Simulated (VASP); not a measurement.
# YPO4 (I4_1/amd) in VASP: single point with r2SCAN

Aim: the single point of YPO4 with r2SCAN.

Program: VASP 6.6.1. These are calculated values, not measurements. Logs are shortened: lines on timing, memory, paths and dates and some standing lists are left out, and cuts for length are marked.

### Step 1. The cell of the first run

The structure is tetragonal, space group I4_1/amd (No. 141). Conventional cell: a = 6.902 Å, b = 6.902 Å, c = 6.160 Å, α = 90.00°, β = 90.00°, γ = 90.00°. Within 2.1 Å of O (site symmetry m) lie 1 P at 1.55 Å. P (site symmetry -4m2) has 4 O at 1.55 Å within 2.1 Å. Within 3.1 Å of Y (site symmetry -4m2) lie 8 O at 2.32 to 2.43 Å and 2 P at 3.08 Å.

### Step 2. Single point, r2SCAN

Input file POSCAR:

```
YPO4
1.0
   -3.4511030000      3.4511030000      3.0802430000
    3.4511030000     -3.4511030000      3.0802430000
    3.4511030000      3.4511030000     -3.0802430000
O P Y
8 2 2
Direct
    0.5165324346      0.3421940377      0.1743383969
    0.0921940377      0.4178556408      0.3256616031
    0.1678556408      0.3421940377      0.8256616031
    0.0921940377      0.7665324346      0.6743383969
    0.2334675654      0.9078059623      0.3256616031
    0.6578059623      0.4834675654      0.8256616031
    0.5821443592      0.9078059623      0.6743383969
    0.6578059623      0.8321443592      0.1743383969
    0.5000000000      0.5000000000      0.0000000000
    0.2500000000      0.7500000000      0.5000000000
    0.0000000000      0.0000000000      0.0000000000
    0.7500000000      0.2500000000      0.5000000000
```

Input file INCAR.step1:

```
ALGO = Normal
EDIFF = 1E-5
ENCUT = 660
GGA = PE
GGA_COMPAT = F
ISMEAR = -1
LASPH = T
LCHARG = F
LREAL = F
LWAVE = T
NBANDS = 52
NELM = 120
PREC = Accurate
SIGMA = 0.1
```

Input file INCAR.step2:

```
ALGO = Normal
EDIFF = 1E-6
ENCUT = 660
GGA_COMPAT = F
ISIF = 2
ISMEAR = -1
ISTART = 1
LASPH = T
LCHARG = F
LMIXTAU = T
LREAL = F
LWAVE = F
METAGGA = R2SCAN
NBANDS = 52
NELM = 120
PREC = Accurate
SIGMA = 0.1
```

Input file KPOINTS:

```
k-points
0
Gamma
  5 5 5
```

Potentials or basis: VASP PAW PBE potentials, release 64 (O, P, Y_sv).

Run with:

```sh
> cat potpaw_PBE.64/O/POTCAR potpaw_PBE.64/P/POTCAR potpaw_PBE.64/Y_sv/POTCAR > POTCAR
> cp INCAR.step1 INCAR
> mpirun -np 1 vasp_std > vasp.out
> cp INCAR.step2 INCAR
> mpirun -np 1 vasp_std > vasp.out
```

OUTCAR:

```text
EDIFF = 1E-6
   ENCUT = 660
   ISIF = 2
   ISMEAR = -1
   ISTART = 1
   LASPH = T
   LREAL = F
   METAGGA = R2SCAN
   NELM = 120
   PREC = Accurate

 ion  position               nearest neighbor table
   1  0.517  0.342  0.174-   9 1.55  12 2.32  11 2.43
   2  0.092  0.418  0.326-  10 1.55  11 2.32  12 2.43
   3  0.168  0.342  0.826-   9 1.55  12 2.32  11 2.43
   4  0.092  0.767  0.674-  10 1.55  11 2.32  12 2.43
   5  0.233  0.908  0.326-  10 1.55  11 2.32  12 2.43
   6  0.658  0.483  0.826-   9 1.55  12 2.32  11 2.43
   7  0.582  0.908  0.674-  10 1.55  11 2.32  12 2.43
   8  0.658  0.832  0.174-   9 1.55  12 2.32  11 2.43
   9  0.500  0.500  0.000-   3 1.55   8 1.55   6 1.55   1 1.55  11 3.08  11 3.08
  10  0.250  0.750  0.500-   2 1.55   7 1.55   5 1.55   4 1.55  12 3.08  12 3.08
  11  0.000  0.000  0.000-   4 2.32   5 2.32   2 2.32   7 2.32   3 2.43   8 2.43   1 2.43   6 2.43
                             9 3.08   9 3.08  12 3.78  12 3.78  12 3.78  12 3.78
  12  0.750  0.250  0.500-   1 2.32   6 2.32   3 2.32   8 2.32   7 2.43   2 2.43   4 2.43   5 2.43
                            10 3.08  10 3.08  11 3.78  11 3.78  11 3.78  11 3.78

  LATTYP: Found a body centered tetragonal cell.
 ALAT       =     6.9022060000
 C/A-ratio  =     0.8925387043

  Lattice vectors:

 A1 = (  -3.4511030000,   3.4511030000,   3.0802430000)
 A2 = (   3.4511030000,  -3.4511030000,   3.0802430000)
 A3 = (   3.4511030000,   3.4511030000,  -3.0802430000)

Analysis of symmetry for initial positions (statically):
=====================================================================
 Subroutine PRICEL returns:
 Original cell was already a primitive cell.

 Routine SETGRP: Setting up the symmetry group for a
 body centered tetragonal supercell.

 Subroutine GETGRP returns: Found 16 space group operations
 (whereof  8 operations were pure point group operations)
 out of a pool of 16 trial point group operations.

The static configuration has the point symmetry D_2d.
 The point group associated with its full space group is D_4h.

Analysis of symmetry for dynamics (positions and initial velocities):
=====================================================================
 Subroutine PRICEL returns:
 Original cell was already a primitive cell.

 Routine SETGRP: Setting up the symmetry group for a
 body centered tetragonal supercell.

 Subroutine GETGRP returns: Found 16 space group operations
 (whereof  8 operations were pure point group operations)
 out of a pool of 16 trial point group operations.

The dynamic configuration has the point symmetry D_2d.
 The point group associated with its full space group is D_4h.

 Subroutine INISYM returns: Found 16 space group operations
 (whereof  8 operations are pure point group operations),
 and found     1 'primitive' translations

----------------------------------------------------------------------------------------

                                     Primitive cell

  volume of cell :     146.7442

  direct lattice vectors                    reciprocal lattice vectors
    -3.451103000  3.451103000  3.080243000     0.000000000  0.144881216  0.162324856
     3.451103000 -3.451103000  3.080243000     0.144881216  0.000000000  0.162324856
     3.451103000  3.451103000 -3.080243000     0.144881216  0.144881216  0.000000000

  length of vectors
     5.771318807  5.771318807  5.771318807     0.217577401  0.217577401  0.204892981

  position of ions in fractional coordinates (direct lattice)
     0.516532435  0.342194038  0.174338397
     0.092194038  0.417855641  0.325661603
     0.167855641  0.342194038  0.825661603
     0.092194038  0.766532435  0.674338397
     0.233467565  0.907805962  0.325661603
     0.657805962  0.483467565  0.825661603
     0.582144359  0.907805962  0.674338397
     0.657805962  0.832144359  0.174338397
     0.500000000  0.500000000  0.000000000
     0.250000000  0.750000000  0.500000000
     0.000000000  0.000000000  0.000000000
     0.750000000  0.250000000  0.500000000

  ion indices of the primitive-cell ions
   primitive index   ion index
                 1           1
                 2           2
                 3           3
                 4           4
                 5           5
                 6           6
                 7           7
                 8           8
                 9           9
                10          10
                11          11
                12          12

----------------------------------------------------------------------------------------

 KPOINTS: k-points

Automatic generation of k-mesh.
 Grid dimensions read from file:
 generate k-points for:    5    5    5

 Generating k-lattice:

  Cartesian coordinates                     Fractional coordinates (reciprocal lattice)
     0.000000000  0.028976243  0.032464971     0.200000000  0.000000000 -0.000000000
     0.028976243  0.000000000  0.032464971     0.000000000  0.200000000 -0.000000000
     0.028976243  0.028976243  0.000000000     0.000000000  0.000000000  0.200000000

  Length of vectors
     0.043515480  0.043515480  0.040978596

  Shift w.r.t. Gamma in fractional coordinates (k-lattice)
     0.000000000  0.000000000  0.000000000

 Subroutine IBZKPT returns following result:
 ===========================================

 Found     18 irreducible k-points:

 Following reciprocal coordinates:
            Coordinates               Weight
  0.000000  0.000000  0.000000      1.000000
  0.200000 -0.000000  0.000000      8.000000
  0.400000  0.000000 -0.000000      8.000000
  0.200000  0.200000  0.000000      8.000000
  0.400000  0.200000  0.000000     16.000000
 -0.400000  0.200000  0.000000     16.000000
[... 10 lines left out ...]
 -0.400000  0.400000  0.400000      4.000000
 -0.400000 -0.400000  0.400000      2.000000
   k-points           NKPTS =     18   k-points in BZ     NKDIM =     18   number of bands    NBANDS=     52
   number of dos      NEDOS =    301   number of ions     NIONS =     12
   total plane-waves  NPLWV = 110592
   dimension x,y,z NGX =    48 NGY =   48 NGZ =   48
   dimension x,y,z NGXF=    96 NGYF=   96 NGZF=   96
   ions per type =               8   2   2
   NGX,Y,Z   is equivalent  to a cutoff of  13.83, 13.83, 13.83 a.u.
   NGXF,Y,Z  is equivalent  to a cutoff of  27.65, 27.65, 27.65 a.u.
 SYSTEM =  unknown system
   PREC   = accura    normal or accurate (medium, high low for compatibility)
   ISTART =      1    job   : 0-new  1-cont  2-samecut
   ICHARG =      0    charge: 1-file 2-atom 10-const
   ISPIN  =      1    spin polarized calculation?
   LNONCOLLINEAR =      F non collinear calculations
   LSORBIT =      F    spin-orbit coupling
   LASPH  =      T    aspherical Exc in radial PAW
   ENCUT  =  660.0 eV  48.51 Ry    6.96 a.u.  12.09 12.09 12.09*2*pi/ulx,y,z
   NELM   =    120;   NELMIN=  2; NELMDL=  0     # of ELM steps
   EDIFF  = 0.1E-05   stopping-criterion for ELM
   LREAL  =      F    real-space projection
   EDIFFG = 0.1E-04   stopping-criterion for IOM
   NSW    =      0    number of steps for IOM
   IBRION =     -1    ionic relax: 0-MD 1-quasi-New 2-CG
   NFREE  =      0    steps in history (QN), initial steepest desc. (CG)
   ISIF   =      2    stress and relaxation
   ISYM   =      2    0-nonsym 1-usesym 2-fastsym
   POTIM  = 0.5000    time-step for ionic-motion
   TEBEG  =    0.0;   TEEND  =   0.0 temperature during run
   PSTRESS=    0.0 pullay stress
   NELECT =      80.0000    total number of electrons
   NUPDOWN=      -1.0000    fix difference up-down
   EMIN   =  10.00;   EMAX   =-10.00  energy-range for DOS
   EFERMI =   0.00;   METHOD = LEGACY
   ISMEAR =    -1;   SIGMA  =   0.10  broadening in eV -4-tet -1-fermi 0-gaus
   EFERMI_NEDOS =   21; number of points for ismear=-14 and -15
   IALGO  =     38    algorithm
   IMIX   =      4    mixing-type and parameters
     AMIX     =   0.40;   BMIX     =  1.00
     AMIX_MAG =   1.60;   BMIX_MAG =  1.00
  volume/ion in A,a.u.               =      12.23        82.52
  Fermi-wavevector in a.u.,A,eV,Ry     =   1.337369  2.527261 24.334776  1.788556
  Thomas-Fermi vector in A             =   2.465923
   LORBIT       =      0    0 simple, 1 ext, 2 COOP (PROOUT), +10 PAW based schemes
   METAGGA = R2SCAN    functional components
   LHFCALC =     F    Hartree Fock is set to
   AEXX    =    0.0000 exact exchange contribution
   IVDW    =     0    specifies the selected vdW correction
   LEPSILON=     F    determine dielectric tensor
   LRPA    =     F    only Hartree local field effects (RPA)
 non-spin polarized calculation
  energy-cutoff  :      660.00
  volume of cell :      146.74
 maximum number of plane-waves:      5688
   NGX = 25   NGY = 25   NGZ = 25

 number of electron      80.0000000 magnetization

 Free energy of the ion-electron system (eV)
  ---------------------------------------------------
  ext. energy  EPLUGINS =         0.00000000
  ---------------------------------------------------
  free energy    TOTEN  =      -146.30672874 eV

  energy without entropy =     -146.30672874  energy(sigma->0) =     -146.30672874

 E-fermi :   3.9893     XC(G=0): -10.9409

 val. band max:        1.7508938915   @ k =   0.0000   0.0000   0.0000
 cond. band min:       8.1853709862   @ k =  -0.4000   0.4000   0.0000
 fundamental gap:      6.4344770947
 Fermi energy:         3.9893197936

 k-point     1 :       0.0000    0.0000    0.0000
  band No.  band energies     occupation
      1     -39.5415      2.00000
      2     -39.5091      2.00000
      3     -19.6058      2.00000
      4     -19.5073      2.00000
      5     -19.4273      2.00000
      6     -19.4273      2.00000
[... 44 lines left out ...]
     51      10.9296      0.00000
     52      12.4130      0.00000
[... 933 lines left out ...]
     51      12.2224      0.00000
     52      12.2224      0.00000

------------------------ aborting loop because EDIFF is reached ----------------------------------------

  FORCE on cell =-STRESS in cart. coord.  units (eV):
  Direction    XX          YY          ZZ          XY          YZ          ZX
  --------------------------------------------------------------------------------------
  -------------------------------------------------------------------------------------
  Total       -2.8748648     -2.8748648     -7.7920474      0.0000000      0.0000000      0.0000000
  in kB      -31.3882567    -31.3882567    -85.0748817      0.0000000      0.0000000      0.0000000
  external PRESSURE =     -49.2837983 kB  Pullay stress =       0.0000000 kB

 VOLUME and BASIS-vectors are now :
 -----------------------------------------------------------------------------
  energy-cutoff  :      660.00
  volume of cell :      146.74
      direct lattice vectors                 reciprocal lattice vectors
    -3.451103000  3.451103000  3.080243000     0.000000000  0.144881216  0.162324856
     3.451103000 -3.451103000  3.080243000     0.144881216  0.000000000  0.162324856
     3.451103000  3.451103000 -3.080243000     0.144881216  0.144881216  0.000000000

 POSITION                                       TOTAL-FORCE (eV/Angst)
 -----------------------------------------------------------------------------------
     -0.00000      1.20332      2.10808         0.000000     -0.102470      0.089436
      2.24778      0.00000      0.56796         0.102470     -0.000000      0.089436
      3.45110      2.24778     -0.97216        -0.000000      0.102470      0.089436
      4.65442     -0.00000      0.56796        -0.102470     -0.000000      0.089436
      3.45110     -1.20332      2.51228         0.000000      0.102470     -0.089436
      2.24778      3.45110      0.97216         0.102470     -0.000000     -0.089436
      3.45110      1.20332      2.51228         0.000000     -0.102470     -0.089436
      1.20332      0.00000      4.05240        -0.102470     -0.000000     -0.089436
      0.00000      0.00000      3.08024         0.000000     -0.000000      0.000000
      3.45110      0.00000      1.54012         0.000000     -0.000000     -0.000000
      0.00000      0.00000      0.00000         0.000000     -0.000000      0.000000
      0.00000      3.45110      1.54012         0.000000     -0.000000      0.000000
 -----------------------------------------------------------------------------------
    total drift:                                0.000000      0.000000     -0.000000

  FREE ENERGIE OF THE ION-ELECTRON SYSTEM (eV)
  ---------------------------------------------------
  free  energy   TOTEN  =      -146.3067287420 eV

  energy  without entropy=     -146.3067287418  energy(sigma->0) =     -146.30672874
```

Wall time 25 min (1 thread of Intel Xeon 8259CL, shared host); peak memory 0.48 GiB.

Results:

```
Free energy            : -146.3067 eV
Pressure               : -4.9 GPa
Largest force          : 0.136 eV/Å
Band gap on the k mesh : 6.43 eV (least direct gap 6.62 eV)
```

Forces on the atoms (eV/Å):
```
O    0.000 -0.102  0.089
O    0.102  0.000  0.089
O    0.000  0.102  0.089
O   -0.102  0.000  0.089
O    0.000  0.102 -0.089
O    0.102  0.000 -0.089
O    0.000 -0.102 -0.089
O   -0.102  0.000 -0.089
P    0.000  0.000  0.000
P    0.000  0.000  0.000
Y    0.000  0.000  0.000
Y    0.000  0.000  0.000
```

Stress tensor (GPa, compression positive):
```
-3.14  0.00  0.00
 0.00 -3.14  0.00
 0.00  0.00 -8.51
```

Levels at points of the mesh, in eV from the valence-band top:
```tsv
k point	band 36	band 37	band 38	band 39	band 40	band 41	band 42	band 43	band 44	band 45
(0.00, 0.00, 0.00)	-0.73	-0.49	-0.47	-0.47	0.00	6.64	6.66	7.52	7.70	7.70
```

Caveat: the stress differs along the axes, from -9 to -3 GPa; the PAW data sets were made with another functional, which shifts forces and pressure a little. A k mesh can miss the band edges.
